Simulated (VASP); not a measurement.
Level of theory: LDA (Ceperley-Alder, Perdew-Zunger), VASP's LDA PAW potentials (set 64) (plane waves; VASP).

A VASP calculation is set up with these files.

POSCAR:
```
MnO2
1
    4.1951535915     0.0000000000     0.0000000000
    0.0000000000     4.1951535915     0.0000000000
    0.0000000000     0.0000000000     2.7098467074
Mn O
2 4
Direct
  1.0000000000   0.0000000000   0.0000000000
  0.5000000000   0.5000000000   0.5000000000
  0.2996254697   0.2996254697   0.0000000000
  0.7996254697   0.2003745303   0.5000000000
  0.2003745303   0.7996254697   0.5000000000
  0.7003745303   0.7003745303   0.0000000000
```

**INCAR**
```
ALGO = Normal
EDIFF = 1E-6
EDIFFG = -0.02
ENCUT = 620
IBRION = 2
ISIF = 3
ISMEAR = 1
ISPIN = 2
LASPH = T
LCHARG = F
LMAXMIX = 4
LORBIT = 10
LREAL = F
LWAVE = F
MAGMOM = 2.1 -2.1 -0.0 2*0.0 -0.0
NELM = 100
NSW = 40
PREC = Accurate
PSTRESS = 300
SIGMA = 0.1
SYSTEM = MnO2
```

### KPOINTS
```
kpoints
0
gamma
  7 7 11
```

POTCAR, in this order: Mn_pv O (LDA.64 set). Program: vasp_std.

The run wrote:

OSZICAR:
```
       N       E                     dE             d eps       ncg     rms          rms(c)
DAV:   1     0.702165750396E+03    0.70217E+03   -0.31792E+04  7280   0.236E+03
DAV:   2     0.201306996834E+02   -0.68204E+03   -0.64238E+03  7670   0.631E+02
DAV:   3    -0.646459507992E+02   -0.84777E+02   -0.82271E+02  8892   0.209E+02
DAV:   4    -0.676821567097E+02   -0.30362E+01   -0.28366E+01  8434   0.360E+01
DAV:   5    -0.677378698100E+02   -0.55713E-01   -0.55478E-01  7422   0.535E+00    0.569E+01
DAV:   6    -0.620303037607E+02    0.57076E+01   -0.14257E+02  8588   0.125E+02    0.433E+01
DAV:   7    -0.553213399322E+02    0.67090E+01   -0.90642E+01  8706   0.126E+02    0.246E+01
DAV:   8    -0.530846423466E+02    0.22367E+01   -0.84327E+00  7518   0.316E+01    0.706E+00
DAV:   9    -0.528719515681E+02    0.21269E+00   -0.11911E+00  9236   0.105E+01    0.209E+00
DAV:  10    -0.528752762673E+02   -0.33247E-02   -0.10231E-01  7482   0.263E+00    0.132E+00
DAV:  11    -0.528708553261E+02    0.44209E-02   -0.23802E-02  8926   0.222E+00    0.704E-01
DAV:  12    -0.528695419527E+02    0.13134E-02   -0.10286E-02  8244   0.156E+00    0.337E-01
DAV:  13    -0.528696323391E+02   -0.90386E-04   -0.92988E-04  7728   0.233E-01    0.718E-02
DAV:  14    -0.528696339953E+02   -0.16562E-05   -0.96325E-05  9344   0.733E-02    0.442E-02
DAV:  15    -0.528696290601E+02    0.49352E-05   -0.23418E-05  9308   0.671E-02    0.136E-02
DAV:  16    -0.528696299700E+02   -0.90989E-06   -0.48973E-06  7406   0.194E-02
   1 F= -.43939637E+02 E0= -.43939840E+02  d E =-.439396E+02  mag=    -0.0000
```

### OUTCAR
```
------------------------ aborting loop because EDIFF is reached ----------------------------------------
  FORCE on cell =-STRESS in cart. coord.  units (eV):
  Direction    XX          YY          ZZ          XY          YZ          ZX
  --------------------------------------------------------------------------------------
  Total        8.9705558      8.9705558      8.8996689      0.0000000      0.0000000      0.0000000
  in kB      301.3626870    301.3626870    298.9812660      0.0000000      0.0000000      0.0000000
  external PRESSURE =       0.5688800 kB  Pullay stress =     300.0000000 kB
  volume of cell :       47.69
      direct lattice vectors                 reciprocal lattice vectors
     4.195153591  0.000000000  0.000000000     0.238370295  0.000000000  0.000000000
     0.000000000  4.195153591  0.000000000     0.000000000  0.238370295  0.000000000
     0.000000000  0.000000000  2.709846707     0.000000000  0.000000000  0.369024564
 POSITION                                       TOTAL-FORCE (eV/Angst)
 -----------------------------------------------------------------------------------
      0.00000      0.00000      0.00000         0.000000     -0.000000      0.000000
      2.09758      2.09758      1.35492         0.000000     -0.000000      0.000000
      1.25697      1.25697      0.00000        -0.004912     -0.004912      0.000000
      3.35455      0.84060      1.35492        -0.004912      0.004912      0.000000
      0.84060      3.35455      1.35492         0.004912     -0.004912      0.000000
      2.93818      2.93818      0.00000         0.004912      0.004912     -0.000000
 -----------------------------------------------------------------------------------
    total drift:                                0.000000      0.000000      0.000000
  FREE ENERGIE OF THE ION-ELECTRON SYSTEM (eV)
  ---------------------------------------------------
  free  energy   TOTEN  =       -52.8696299700 eV

  energy  without entropy=      -52.8702385508  energy(sigma->0) =      -52.86983283
  enthalpy is  TOTEN    =       -43.9396367781 eV   P V=        8.9299931919

 total charge

# of ion       s       p       d       tot
------------------------------------------
    1        0.428   6.628   5.196  12.251
    2        0.428   6.628   5.196  12.251
    3        1.563   3.513   0.000   5.075
    4        1.563   3.513   0.000   5.075
    5        1.563   3.513   0.000   5.075
    6        1.563   3.513   0.000   5.075
--------------------------------------------------
tot          7.105  27.307  10.392  44.805

 magnetization (x)

# of ion       s       p       d       tot
------------------------------------------
    1        0.008   0.012   1.819   1.839
    2       -0.008  -0.012  -1.819  -1.839
    3       -0.000  -0.030   0.000  -0.030
    4        0.000   0.030   0.000   0.030
    5        0.000   0.030   0.000   0.030
    6       -0.000  -0.030   0.000  -0.030
--------------------------------------------------
tot          0.000   0.000   0.000   0.000

 reached required accuracy - stopping structural energy minimisation
```
(Selected blocks of OUTCAR.)

The compound is MnO2 in the rutile structure. It was relaxed first under an external pressure of 30 GPa.
